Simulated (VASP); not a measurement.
# Si (P1) in VASP: relaxation of cell and atoms with PBE

Aim: the relaxation of cell and atoms of Si with PBE.

Program: VASP 6.6.1. These are calculated values, not measurements. Logs are shortened: lines on timing, memory, paths and dates and some standing lists are left out, and cuts for length are marked.

### 1 The cell of the first run

The typed cell holds 4 atoms: a = 2.532 Å, b = 5.119 Å, c = 5.001 Å, α = 90.71°, β = 89.49°, γ = 92.07°.

### 2 Relaxation of cell and atoms, PBE

Input file INCAR:

```
PREC     = Accurate       # precision mode
ENCUT    = 600            # plane-wave cutoff, eV
EDIFF    = 1E-6           # SCF threshold, eV
ISMEAR   = 0              # smearing method
SIGMA    = 0.2            # smearing width, eV
LREAL    = False          # projectors in reciprocal space
LASPH    = True           # aspherical terms in the spheres
NELM     = 100            # most SCF steps
ALGO     = Normal         # electronic algorithm
ISIF     = 3              # what is computed and relaxed
LWAVE    = False          # write WAVECAR
LCHARG   = False          # write CHGCAR
GGA      = PE             # functional
IBRION   = 2              # ionic algorithm
NSW      = 80             # ionic steps
EDIFFG   = -0.025         # ionic threshold
```

Input file KPOINTS:

```
Automatic mesh
0
Gamma
  8 4 4
```

Input file POSCAR:

```
Si
1.0
    0.0460543610     -2.5318800773     -0.0109865599
   -5.1183661773      0.0921087221      0.0311042797
    0.0311042797     -0.0219731198     -5.0003580710
Si
4
Direct
   -0.1139915239      0.0203281994     -0.0056728686
    0.0129380547      1.0009974571      0.4919334011
    0.0496453838      0.4707799525      0.0043844320
    0.0514080854      0.5078943910      0.5093550354
```

Potentials or basis: VASP PAW PBE potentials, release 64 (Si).

On the command line:

```bash
cat potpaw_PBE.64/Si/POTCAR > POTCAR
mpirun -np 1 vasp_std > vasp.out
```

OUTCAR:

```text
PREC = Accurate
   ENCUT = 600
   EDIFF = 1E-6
   ISMEAR = 0
   LREAL = False
   LASPH = True
   NELM = 100
   ISIF = 3
   GGA = PE
   IBRION = 2
   NSW = 80
   EDIFFG = -0.025

 ion  position               nearest neighbor table
   1  0.886  0.020  0.994-   3 2.33   2 2.52   2 2.53   3 2.86
   2  0.013  0.001  0.492-   1 2.52   1 2.53   4 2.53   4 2.59
   3  0.050  0.471  0.004-   1 2.33   4 2.48   4 2.53   1 2.86
   4  0.051  0.508  0.509-   3 2.48   3 2.53   2 2.53   2 2.59

  LATTYP: Found a triclinic cell.
 ALAT       =     2.5323227351
 B/A-ratio  =     2.2055366739
 C/A-ratio  =     2.0215785749
 COS(alpha) =     0.0053341508
 COS(beta)  =     0.0361990256
 COS(gamma) =     0.4454852927

  Lattice vectors:

 A1 = (  -0.0460543610,   2.5318800773,   0.0109865599)
 A2 = (  -0.0149500813,   2.5099069575,  -4.9893715111)
 A3 = (  -5.1183661773,   0.0921087221,   0.0311042797)

Analysis of symmetry for initial positions (statically):
=====================================================================
 Subroutine PRICEL returns:
 Original cell was already a primitive cell.

 Routine SETGRP: Setting up the symmetry group for a
 triclinic supercell.

 Subroutine GETGRP returns: Found  1 space group operations
 (whereof  1 operations were pure point group operations)
 out of a pool of  2 trial point group operations.

The static configuration has the point symmetry C_1 .

Analysis of symmetry for dynamics (positions and initial velocities):
=====================================================================
 Subroutine PRICEL returns:
 Original cell was already a primitive cell.

 Routine SETGRP: Setting up the symmetry group for a
 triclinic supercell.

 Subroutine GETGRP returns: Found  1 space group operations
 (whereof  1 operations were pure point group operations)
 out of a pool of  2 trial point group operations.

The dynamic configuration has the point symmetry C_1 .

 Subroutine INISYM returns: Found  1 space group operations
 (whereof  1 operations are pure point group operations),
 and found     1 'primitive' translations

----------------------------------------------------------------------------------------

                                     Primitive cell

  volume of cell :      64.7753

  direct lattice vectors                    reciprocal lattice vectors
     0.046054361 -2.531880077 -0.010986560    -0.007099828 -0.395099901  0.001692027
    -5.118366177  0.092108722  0.031104280    -0.195446022 -0.003549914 -0.001200155
     0.031104280 -0.021973120 -5.000358071    -0.001200155  0.000846014 -0.199996861

  length of vectors
     2.532322735  5.119289386  5.000503088     0.395167309  0.195481942  0.200002252

  position of ions in fractional coordinates (direct lattice)
     0.886008476  0.020328199  0.994327131
     0.012938055  0.000997457  0.491933401
     0.049645384  0.470779953  0.004384432
     0.051408085  0.507894391  0.509355035

  ion indices of the primitive-cell ions
   primitive index   ion index
                 1           1
                 2           2
                 3           3
                 4           4

----------------------------------------------------------------------------------------

 KPOINTS: Automatic mesh

Automatic generation of k-mesh.
 Grid dimensions read from file:
 generate k-points for:    8    4    4

 Generating k-lattice:

  Cartesian coordinates                     Fractional coordinates (reciprocal lattice)
    -0.000887478 -0.049387488  0.000211503     0.125000000 -0.000000000  0.000000000
    -0.048861505 -0.000887478 -0.000300039    -0.000000000  0.250000000  0.000000000
    -0.000300039  0.000211503 -0.049999215     0.000000000  0.000000000  0.250000000

  Length of vectors
     0.049395914  0.048870486  0.050000563

  Shift w.r.t. Gamma in fractional coordinates (k-lattice)
     0.000000000  0.000000000  0.000000000

 Subroutine IBZKPT returns following result:
 ===========================================

 Found     68 irreducible k-points:

 Following reciprocal coordinates:
            Coordinates               Weight
  0.000000  0.000000  0.000000      1.000000
  0.125000 -0.000000 -0.000000      2.000000
  0.250000 -0.000000 -0.000000      2.000000
  0.375000  0.000000 -0.000000      2.000000
  0.500000 -0.000000 -0.000000      1.000000
 -0.000000  0.250000  0.000000      2.000000
[... 16 lines left out ...]
  0.500000 -0.000000  0.250000      2.000000
 -0.375000 -0.000000  0.250000      2.000000
 [... further k-points ...]
   k-points           NKPTS =     68   k-points in BZ     NKDIM =     68   number of bands    NBANDS=     12
   number of dos      NEDOS =    301   number of ions     NIONS =      4
   total plane-waves  NPLWV =  33600
   dimension x,y,z NGX =    20 NGY =   42 NGZ =   40
   dimension x,y,z NGXF=    40 NGYF=   84 NGZF=   80
   ions per type =               4
   NGX,Y,Z   is equivalent  to a cutoff of  13.13, 13.64, 13.30 a.u.
   NGXF,Y,Z  is equivalent  to a cutoff of  26.26, 27.28, 26.60 a.u.
 SYSTEM =  unknown system
   PREC   = accura    normal or accurate (medium, high low for compatibility)
   ISTART =      0    job   : 0-new  1-cont  2-samecut
   ICHARG =      2    charge: 1-file 2-atom 10-const
   ISPIN  =      1    spin polarized calculation?
   LNONCOLLINEAR =      F non collinear calculations
   LSORBIT =      F    spin-orbit coupling
   LASPH  =      T    aspherical Exc in radial PAW
   ENCUT  =  600.0 eV  44.10 Ry    6.64 a.u.   5.06 10.22  9.99*2*pi/ulx,y,z
   NELM   =    100;   NELMIN=  2; NELMDL= -5     # of ELM steps
   EDIFF  = 0.1E-05   stopping-criterion for ELM
   LREAL  =      F    real-space projection
   EDIFFG = -.3E-01   stopping-criterion for IOM
   NSW    =     80    number of steps for IOM
   IBRION =      2    ionic relax: 0-MD 1-quasi-New 2-CG
   NFREE  =      1    steps in history (QN), initial steepest desc. (CG)
   ISIF   =      3    stress and relaxation
   ISYM   =      2    0-nonsym 1-usesym 2-fastsym
   POTIM  = 0.5000    time-step for ionic-motion
   TEBEG  =    0.0;   TEEND  =   0.0 temperature during run
   PSTRESS=    0.0 pullay stress
   NELECT =      16.0000    total number of electrons
   NUPDOWN=      -1.0000    fix difference up-down
   EMIN   =  10.00;   EMAX   =-10.00  energy-range for DOS
   EFERMI =   0.00;   METHOD = LEGACY
   ISMEAR =     0;   SIGMA  =   0.20  broadening in eV -4-tet -1-fermi 0-gaus
   EFERMI_NEDOS =   21; number of points for ismear=-14 and -15
   IALGO  =     38    algorithm
   IMIX   =      4    mixing-type and parameters
     AMIX     =   0.40;   BMIX     =  1.00
     AMIX_MAG =   1.60;   BMIX_MAG =  1.00
  volume/ion in A,a.u.               =      16.19       109.28
  Fermi-wavevector in a.u.,A,eV,Ry     =   1.027177  1.941082 14.355395  1.055092
  Thomas-Fermi vector in A             =   2.161108
   LORBIT       =      0    0 simple, 1 ext, 2 COOP (PROOUT), +10 PAW based schemes
   GGA     = PE    functional components
   LHFCALC =     F    Hartree Fock is set to
   AEXX    =    0.0000 exact exchange contribution
   IVDW    =     0    specifies the selected vdW correction
   LEPSILON=     F    determine dielectric tensor
   LRPA    =     F    only Hartree local field effects (RPA)
 conjugate gradient relaxation of ions
 non-spin polarized calculation
 Gauss-broadening in eV      SIGMA  =   0.20
  energy-cutoff  :      600.00
  volume of cell :       64.78
 maximum number of plane-waves:      2184
   NGX = 11   NGY = 21   NGZ = 19

--------------------------------------- Ionic step        1  -------------------------------------------

 number of electron      16.0000000 magnetization

 Free energy of the ion-electron system (eV)
  ---------------------------------------------------
  ext. energy  EPLUGINS =         0.00000000
  ---------------------------------------------------
  free energy    TOTEN  =       -19.96381545 eV

  energy without entropy =      -19.91204259  energy(sigma->0) =      -19.93792902

------------------------ aborting loop because EDIFF is reached ----------------------------------------

  FORCE on cell =-STRESS in cart. coord.  units (eV):
  Direction    XX          YY          ZZ          XY          YZ          ZX
  --------------------------------------------------------------------------------------
  -------------------------------------------------------------------------------------
  Total        1.6201810      0.8666967     -0.8007792      0.4989696     -0.0097589      0.2539513
  in kB       40.0742113     21.4372276    -19.8067968     12.3417155     -0.2413804      6.2813342
  external PRESSURE =      13.9015474 kB  Pullay stress =       0.0000000 kB
[... 95 lines left out ...]
  FREE ENERGIE OF THE ION-ELECTRON SYSTEM (eV)
  ---------------------------------------------------
  free  energy   TOTEN  =       -20.0861808933 eV

  energy  without entropy=      -20.0501266896  energy(sigma->0) =      -20.06815379

[... ionic steps 4 to 57 ...]

--------------------------------------- Ionic step       58  -------------------------------------------

 number of electron      16.0000000 magnetization

------------------------ aborting loop because EDIFF is reached ----------------------------------------

  FORCE on cell =-STRESS in cart. coord.  units (eV):
  Direction    XX          YY          ZZ          XY          YZ          ZX
  --------------------------------------------------------------------------------------
  -------------------------------------------------------------------------------------
  Total        0.0750117      0.0661998      0.0013579     -0.0183918     -0.0350434      0.0100980
  in kB        1.9683481      1.7371189      0.0356328     -0.4826107     -0.9195579      0.2649761
  external PRESSURE =       1.2470333 kB  Pullay stress =       0.0000000 kB
[... 61 lines left out ...]
  energy  without entropy=      -20.5302448635  energy(sigma->0) =      -20.54284381

--------------------------------------- Ionic step       60  -------------------------------------------

 number of electron      16.0000000 magnetization

 Free energy of the ion-electron system (eV)
  ---------------------------------------------------
  ext. energy  EPLUGINS =         0.00000000
  ---------------------------------------------------
  free energy    TOTEN  =       -20.55556934 eV

  energy without entropy =      -20.53055355  energy(sigma->0) =      -20.54306144

 E-fermi :   9.2789     XC(G=0): -10.8914

 val. band max:        9.2763066035   @ k =  -0.3750   0.5000   0.2500
 cond. band min:       9.2883133150   @ k =   0.3750   0.5000   0.0000
 fundamental gap:      0.0120067115
 Fermi energy:         9.2789491775

 k-point     1 :       0.0000    0.0000    0.0000
  band No.  band energies     occupation
      1      -4.6111      2.00000
      2       0.2716      2.00000
      3       1.6985      2.00000
      4       2.2577      2.00000
      5       2.5915      2.00000
      6       6.3954      2.00000
      7       7.2071      2.00000
      8       7.4426      2.00000
      9      10.8396      0.00000
     10      13.8703      0.00000
     11      14.8046      0.00000
     12      16.3533      0.00000
[... 331 lines left out ...]
 k-point    24 :      -0.3750   -0.0000    0.2500
  band No.  band energies     occupation
      1      -1.4928      2.00000
      2       1.2269      2.00000
      3       3.1896      2.00000
      4       5.0716      2.00000
      5       5.5006      2.00000
      6       5.9065      2.00000
      7       7.1039      2.00000
      8       7.5183      2.00000
      9       7.6111      2.00000
     10       9.3672      0.53282
     11      10.8142      0.00000
     12      11.8706      0.00000

 [... further k-points ...]
[... 5 lines left out ...]
  --------------------------------------------------------------------------------------
  -------------------------------------------------------------------------------------
  Total       -0.0323392     -0.0052118     -0.0098270      0.0123321     -0.0341072      0.0034943
  in kB       -0.8464955     -0.1364207     -0.2572277      0.3227996     -0.8927743      0.0914660
  external PRESSURE =      -0.4133813 kB  Pullay stress =       0.0000000 kB
[... 19 lines left out ...]
  FREE ENERGIE OF THE ION-ELECTRON SYSTEM (eV)
  ---------------------------------------------------
  free  energy   TOTEN  =       -20.5555693403 eV

  energy  without entropy=      -20.5305535482  energy(sigma->0) =      -20.54306144

 reached required accuracy - stopping structural energy minimisation
```

Wall time 23 min (1 thread of Intel Xeon Platinum 8259CL at 2.50GHz (Skylake/Cascade Lake), shared host); peak memory 0.2 GiB.

Results:

```yaml
Free_energy: -20.5556 eV
Relaxed_volume: 15.30 Å³/atom
Relaxed_cell: a = 2.697 Å, b = 4.588 Å, c = 4.947 Å, α = 90.01°, β = 89.84°, γ = 90.02°
Space_group_after_relaxing_to_0.05_Å: Imma (No. 74)
Energy_gained_by_relaxing: 147.9 meV/atom
Ionic_steps: 60
Pressure_after_relaxing: 0.0 GPa
Largest_force_after_relaxing: 0.017 eV/Å
Band_gap_on_the_k_mesh: zero (band 8 reaches 10.55 eV, above the bottom of band 9 at 7.05 eV)
```

Forces on the atoms (eV/Å):
```
Si   0.009  0.004  0.009
Si   0.001  0.012 -0.009
Si  -0.008 -0.005  0.013
Si  -0.002 -0.011 -0.013
```

The path:
| step | energy change (eV) | largest force (eV/Å) | pressure (GPa) | volume (Å³) |
| --- | --- | --- | --- | --- |
| 1 | 0.0000 | 1.0628 | 1.39 | 64.78 |
| 3 | -0.1224 | 0.1953 | -2.50 | 66.80 |
| 5 | -0.1459 | 0.1615 | -0.15 | 65.18 |
| 7 | -0.1540 | 0.1616 | 0.62 | 64.45 |
| 9 | -0.1675 | 0.1797 | -0.52 | 65.02 |
| 11 | -0.1698 | 0.2131 | -1.08 | 65.36 |
| 13 | -0.1778 | 0.2272 | -0.29 | 64.89 |
| 15 | -0.1838 | 0.2127 | 0.04 | 64.62 |
| 17 | -0.2012 | 0.2858 | 1.13 | 63.32 |
| 19 | -0.2159 | 0.1886 | -0.30 | 63.75 |
| 21 | -0.2187 | 0.1401 | -1.42 | 64.11 |
| 23 | -0.2413 | 0.1362 | -0.39 | 63.04 |
| 25 | -0.2442 | 0.2078 | 0.27 | 62.46 |
| 27 | -0.2836 | 0.5058 | 0.51 | 61.48 |
| 29 | -0.2845 | 0.4742 | 0.38 | 61.57 |
| 31 | -0.2937 | 0.5718 | 0.48 | 61.38 |
| 33 | -0.3380 | 0.6071 | -0.15 | 61.43 |
| 35 | -0.4319 | 0.5552 | -1.34 | 61.56 |
| 37 | -0.4661 | 0.4416 | -0.63 | 60.97 |
| 39 | -0.5017 | 0.3030 | 0.50 | 60.27 |
| 41 | -0.5410 | 0.3063 | -0.23 | 60.79 |
| 43 | -0.5608 | 0.2458 | -0.67 | 61.10 |
| 45 | -0.5804 | 0.0950 | 0.43 | 60.50 |
| 47 | -0.5845 | 0.1004 | -0.10 | 60.79 |
| 49 | -0.5870 | 0.0693 | 0.23 | 60.72 |
| 51 | -0.5885 | 0.0566 | -0.14 | 60.94 |
| 53 | -0.5895 | 0.0524 | 0.20 | 60.82 |
| 55 | -0.5905 | 0.0461 | -0.08 | 61.06 |
| 57 | -0.5912 | 0.0386 | 0.22 | 60.98 |
| 59 | -0.5916 | 0.0269 | -0.09 | 61.21 |
| 60 | -0.5918 | 0.0168 | -0.04 | 61.21 |

Final structure:
```yaml
crystal:
  lattice:
    - [0.00832, -2.69707, -0.00259]
    - [-4.58795, -0.01294, 0.00081]
    - [-0.00033, -0.00895, -4.94654]
  atoms:
    - { symbol: Si, position: [0.82868, 0.00017, 0.00015] }
    - { symbol: Si, position: [0.67324, 0.00004, 0.49982] }
    - { symbol: Si, position: [0.17099, 0.49988, 0.00020] }
    - { symbol: Si, position: [0.32709, 0.49991, 0.49983] }
```

Levels at points of the mesh, in eV from the Fermi level:
```tsv
k point	band 5	band 6	band 7	band 8	band 9	band 10	band 11	band 12
(0.00, 0.00, 0.00)	-6.69	-2.88	-2.07	-1.84	1.56	4.59	5.53	7.07
(0.50, 0.00, 0.00)	-2.72	-2.70	-2.69	-2.69	-2.23	-2.20	2.23	2.27
(0.00, 0.50, 0.00)	-5.45	-5.45	0.81	0.82	4.89	4.89	6.78	6.79
(0.50, 0.50, 0.00)	-2.80	-2.80	-2.19	-2.19	-2.17	-2.17	1.22	1.22
(0.00, 0.00, 0.50)	-5.40	-5.39	-0.98	-0.97	4.11	4.12	5.79	5.81
(0.50, 0.00, 0.50)	-1.69	-1.65	-1.65	-1.63	-1.33	-1.29	0.46	0.50
(0.00, 0.50, 0.50)	0.10	0.11	0.11	0.12	2.95	2.96	2.96	2.97
(0.50, 0.50, 0.50)	-5.35	-5.35	-5.33	-5.33	3.81	3.82	3.83	3.84
```
